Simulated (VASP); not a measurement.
Output of a VASP run:

### OUTCAR
```
 ion  position               nearest neighbor table
   1  0.000  0.000  0.000-   2 3.09   2 3.09   2 3.09   2 3.09   2 3.09   2 3.09   2 3.09   2 3.09
  LATTYP: Found a simple cubic cell.
 ALAT       =     3.5676648862
 Subroutine PRICEL returns:
 Original cell was already a primitive cell.
 Subroutine GETGRP returns: Found 48 space group operations
The static configuration has the point symmetry O_h .
The dynamic configuration has the point symmetry O_h .
 Subroutine INISYM returns: Found 48 space group operations
 Subroutine IBZKPT returns following result:
 Found     20 irreducible k-points:

 Following reciprocal coordinates:
            Coordinates               Weight
  0.000000  0.000000  0.000000      1.000000
  0.142857  0.000000  0.000000      6.000000
  0.285714  0.000000  0.000000      6.000000
  0.428571  0.000000  0.000000      6.000000
  0.142857  0.142857  0.000000     12.000000
  0.285714  0.142857  0.000000     24.000000
  0.428571  0.142857  0.000000     24.000000
  0.285714  0.285714  0.000000     12.000000
  0.428571  0.285714  0.000000     24.000000
  0.428571  0.428571  0.000000     12.000000
  0.142857  0.142857  0.142857      8.000000
  0.285714  0.142857  0.142857     24.000000
  0.428571  0.142857  0.142857     24.000000
  0.285714  0.285714  0.142857     24.000000
  0.428571  0.285714  0.142857     48.000000
  0.428571  0.428571  0.142857     24.000000
  0.285714  0.285714  0.285714      8.000000
  0.428571  0.285714  0.285714     24.000000
  0.428571  0.428571  0.285714     24.000000
  0.428571  0.428571  0.428571      8.000000
   k-points           NKPTS =     20   k-points in BZ     NKDIM =     20   number of bands    NBANDS=     14
   number of dos      NEDOS =    301   number of ions     NIONS =      2
   total plane-waves  NPLWV =  21952
   dimension x,y,z NGX =    28 NGY =   28 NGZ =   28
   dimension x,y,z NGXF=    56 NGYF=   56 NGZF=   56
   ions per type =               1   1
   PREC   = accura    normal or accurate (medium, high low for compatibility)
   ISTART =      0    job   : 0-new  1-cont  2-samecut
   ICHARG =      2    charge: 1-file 2-atom 10-const
   ISPIN  =      1    spin polarized calculation?
   LNONCOLLINEAR =      F non collinear calculations
   LSORBIT =      F    spin-orbit coupling
   INIWAV =      1    electr: 0-lowe 1-rand  2-diag
   ENCUT  =  500.0 eV  36.75 Ry    6.06 a.u.   6.50  6.50  6.50*2*pi/ulx,y,z
   NELM   =    100;   NELMIN=  2; NELMDL= -5     # of ELM steps
   EDIFF  = 0.1E-05   stopping-criterion for ELM
   LREAL  =      F    real-space projection
   NLSPLINE    = F    spline interpolate recip. space projectors
   LMAXMIX     =    4 max onsite mixed and CHGCAR
   VOSKOWN=      0    Vosko Wilk Nusair interpolation
   EDIFFG = -.2E-01   stopping-criterion for IOM
   NSW    =     40    number of steps for IOM
   NBLOCK =      1;   KBLOCK =     40    inner block; outer block
   IBRION =      2    ionic relax: 0-MD 1-quasi-New 2-CG
   NFREE  =      1    steps in history (QN), initial steepest desc. (CG)
   ISIF   =      3    stress and relaxation
   ISYM   =      2    0-nonsym 1-usesym 2-fastsym
   TEIN   =    0.0    initial temperature
   TEBEG  =    0.0;   TEEND  =   0.0 temperature during run
   SMASS  =  -3.00    Nose mass-parameter (am)
   PSTRESS=  200.0 pullay stress
   NELECT =      20.0000    total number of electrons
   EFERMI =   0.00;   METHOD = LEGACY
   ISMEAR =     0;   SIGMA  =   0.05  broadening in eV -4-tet -1-fermi 0-gaus
   IALGO  =     38    algorithm
   LDIAG  =      T    sub-space diagonalisation (order eigenvalues)
   IMIX   =      4    mixing-type and parameters
     AMIX     =   0.40;   BMIX     =  1.00
     AMIX_MAG =   1.60;   BMIX_MAG =  1.00
     AMIN     =   0.10
   GGA     = PE    functional components
   VOSKOWN =     0    Vosko Wilk Nusair interpolation
   LHFCALC =     F    Hartree Fock is set to
   LHFONE  =     F    Hartree Fock one center treatment
   AEXX    =    0.0000 exact exchange contribution
...
```

File OSZICAR:
```
       N       E                     dE             d eps       ncg     rms          rms(c)
DAV:   1     0.956531771993E+02    0.95653E+02   -0.10223E+04   600   0.126E+03
DAV:   2    -0.146030006807E+01   -0.97113E+02   -0.94646E+02   668   0.254E+02
DAV:   3    -0.476018037711E+01   -0.32999E+01   -0.32950E+01   638   0.420E+01
DAV:   4    -0.477569157813E+01   -0.15511E-01   -0.15510E-01   638   0.353E+00
DAV:   5    -0.477582843318E+01   -0.13686E-03   -0.13686E-03   650   0.325E-01    0.693E+00
DAV:   6    -0.465637551651E+01    0.11945E+00   -0.21348E-01   572   0.329E+00    0.420E+00
DAV:   7    -0.464665394495E+01    0.97216E-02   -0.99153E-02   620   0.195E+00    0.120E+00
DAV:   8    -0.464594893783E+01    0.70501E-03   -0.12977E-02   572   0.955E-01    0.117E-01
DAV:   9    -0.464594049272E+01    0.84451E-05   -0.61509E-04   632   0.220E-01    0.469E-02
DAV:  10    -0.464596698939E+01   -0.26497E-04   -0.13416E-04   626   0.901E-02    0.150E-02
DAV:  11    -0.464596530006E+01    0.16893E-05   -0.37748E-05   584   0.545E-02    0.705E-03
DAV:  12    -0.464596518780E+01    0.11226E-06   -0.31269E-06   596   0.157E-02
   1 F= 0.10225795E+01 E0= 0.10225795E+01  d E =0.102258E+01
```

File OUTCAR:
```
------------------------ aborting loop because EDIFF is reached ----------------------------------------
  FORCE on cell =-STRESS in cart. coord.  units (eV):
  Direction    XX          YY          ZZ          XY          YZ          ZX
  --------------------------------------------------------------------------------------
  Total        5.6643309      5.6643309      5.6643309     -0.0000000      0.0000000      0.0000000
  in kB      199.8513270    199.8513270    199.8513270     -0.0000000      0.0000000      0.0000000
  external PRESSURE =      -0.1486730 kB  Pullay stress =     200.0000000 kB
  volume of cell :       45.41
      direct lattice vectors                 reciprocal lattice vectors
     3.567664886  0.000000000  0.000000000     0.280295384  0.000000000  0.000000000
     0.000000000  3.567664886  0.000000000     0.000000000  0.280295384  0.000000000
     0.000000000  0.000000000  3.567664886     0.000000000  0.000000000  0.280295384
  FREE ENERGIE OF THE ION-ELECTRON SYSTEM (eV)
  ---------------------------------------------------
  free  energy   TOTEN  =        -4.6459651878 eV

  energy  without entropy=       -4.6459651878  energy(sigma->0) =       -4.64596519
  enthalpy is  TOTEN    =         1.0225795058 eV   P V=        5.6685446936

 reached required accuracy - stopping structural energy minimisation
```
(Selected blocks of OUTCAR.)

### POSCAR
```
TlBr
1
    3.5676648862     0.0000000000    -0.0000000000
    0.0000000000     3.5676648862     0.0000000000
   -0.0000000000    -0.0000000000     3.5676648862
Tl Br
1 1
Direct
  0.0000000000   0.0000000000   0.0000000000
  0.5000000000   0.5000000000   0.5000000000
```

Problem. Write an INCAR and KPOINTS that could have produced this output.

Solution. This is not unique; one that fits is the input of the run itself, PBE GGA, plane waves, VASP's PBE PAW potentials (set 64).

**INCAR**
```
# general
SYSTEM  = TlBr
PREC    = Accurate
ENCUT   = 500
LREAL   = .FALSE.
LASPH   = .TRUE.

# electronic loop
EDIFF   = 1E-6
NELM    = 100
ALGO    = Normal
LMAXMIX = 4

# smearing
ISMEAR  = 0
SIGMA   = 0.05

# functional
GGA     = PE

# ions
IBRION  = 2
NSW     = 40
ISIF    = 3
EDIFFG  = -0.02
PSTRESS = 200

# output
LWAVE   = .FALSE.
LCHARG  = .FALSE.
```

### KPOINTS
```
Automatic
0
G
  7 7 7
```

POTCAR, in this order: Tl_d Br (PBE.64 set). Program: vasp_std.

The compound is TlBr in the CsCl type structure. It was relaxed first under an external pressure of 20 GPa.
